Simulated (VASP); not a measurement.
VASP input:

KPOINTS:
```
Automatic mesh
0
Gamma
11 11 11
0 0 0
```

**POSCAR**
```
ZnNi
1
    2.8891300000     0.0000000000     0.0000000000
    0.0000000000     2.8891300000     0.0000000000
    0.0000000000     0.0000000000     2.8891300000
Zn Ni
1 1
Direct
  0.5000000000   0.5000000000   0.5000000000
  0.0000000000   0.0000000000   0.0000000000
```

**INCAR**
```
LWAVE  =  .FALSE.
ALGO  =  Normal
SIGMA  =  0.1   ! width (eV)
LCHARG  =  .FALSE.
LREAL  =  .FALSE.
SYSTEM  =  ZnNi
LDAUTYPE  =  2
LMAXMIX  =  4   ! l cut-off of mixed one-centre charges
ENCUT  =  400
LDAUPRINT  =  1
LDAUU  =  1.0 1.0
ISMEAR  =  1
LORBIT  =  10
LASPH  =  .TRUE.
LDAU  =  .TRUE.
LDAUJ  =  0 0
ISIF  =  2   ! forces and stress, cell fixed
PREC  =  Accurate
NELM  =  100
GGA  =  PE   ! PBE
LDAUL  =  2 2
EDIFF  =  1E-6
```

POTCAR, in this order: Zn Ni (PBE.64 set). Program: vasp_std.

Q: Translate this PBE+U calculation to the unnamed code.

A: One equivalent input (not run):
Unnamed-code input:
```yaml
crystal:
  lattice:
    - [2.8891300, 0.0000000, 0.0000000]
    - [0.0000000, 2.8891300, 0.0000000]
    - [0.0000000, 0.0000000, 2.8891300]
  atoms:
    - { symbol: Zn, position: [0.5000000, 0.5000000, 0.5000000] }
    - { symbol: Ni, position: [0.0000000, 0.0000000, 0.0000000] }
kpoints:
  mp_grid: { grid: [11, 11, 11] }
hamiltonian:
  xc: pbe
  pseudopotentials: { kind: paw }
  hubbard:
    sites:
      - { species: Zn, l: d, u_eff: 1 }
      - { species: Ni, l: d, u_eff: 1 }
scf:
  occupations: { method: methfessel_paxton, width: 0.1 }
  max_iter: 100
output: { forces: true, stress: true, eigenvalues: true }
```
What does not carry over: each code has its own PAW files, so the cut-off isn't converted (ENCUT is set for VASP's; basis.ecutwfc is left out, and the unnamed code then takes the one that its files recommend); the unnamed code stops its SCF on the density residual and VASP on the energy change (EDIFF); the +U projectors differ, so the same U acts differently.

The structure comes from a computed database's ZnNi entry (Pm-3m); how it stands against other phases isn't given here. The cell was not relaxed at this level. The run is one of a series of settings (LDAU = .TRUE., LDAUJ = 0 0, LDAUL = 2 2, LDAUTYPE = 2, LDAUU = 1.0 1.0 against the base run), some of them coarse on purpose.
